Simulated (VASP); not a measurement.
All values below come from PBE GGA, VASP's PBE PAW potentials (set 64) (plane waves; VASP).

VASP input:

File KPOINTS:
```
Automatic
0
Gamma
  7 4 1
0 0 0
```

**POSCAR**
```
Ba(211) slab
1
    4.3536587045     0.0000000000    -0.0000000000
    0.0000000000     7.1094940368    -0.0000000000
    0.0000000000    -0.0000000000    25.2830995634
Ba
5
Direct
  0.3333330000   0.5000000000   0.3376520000
  0.6666670000   0.0000000000   0.4188260000
  0.0000000000   0.5000000000   0.5000000000
  0.3333330000   0.0000000000   0.5811740000
  0.6666670000   0.5000000000   0.6623480000
```

### INCAR
```
SYSTEM  =  Ba(211) slab
PREC  =  Normal; ENCUT  =  400; LREAL  =  .FALSE.
LASPH  =  .TRUE.
EDIFF  =  1E-5; NELM  =  100; NELMIN  =  4
ALGO  =  Normal; LMAXMIX  =  4
ISMEAR  =  1; SIGMA  =  0.1
GGA  =  PE
IBRION  =  2; NSW  =  50; ISIF  =  2
EDIFFG  =  -0.03
LWAVE  =  .TRUE.; LCHARG  =  .FALSE.
DIPOL  =  0.5 0.5 0.5
LDIPOL  =  .TRUE.; IDIPOL  =  3
```

POTCAR, in this order: Ba_sv (PBE.64 set). Program: vasp_std.

Q: What will the output report for the number of irreducible k-points (NKPTS), largest plane-wave count, number of space-group operations, FFT grid (NGX, NGY, NGZ)?

A: 
```json
{
 "number of irreducible k-points (NKPTS)": "12",
 "largest_plane_wave_count": "14258",
 "number_of_space_group_operations": "4",
 "FFT grid (NGX, NGY, NGZ)": "24 × 36 × 126"
}
```

The cell is a thin slab with vacuum, built from Ba (bcc): (211) face.
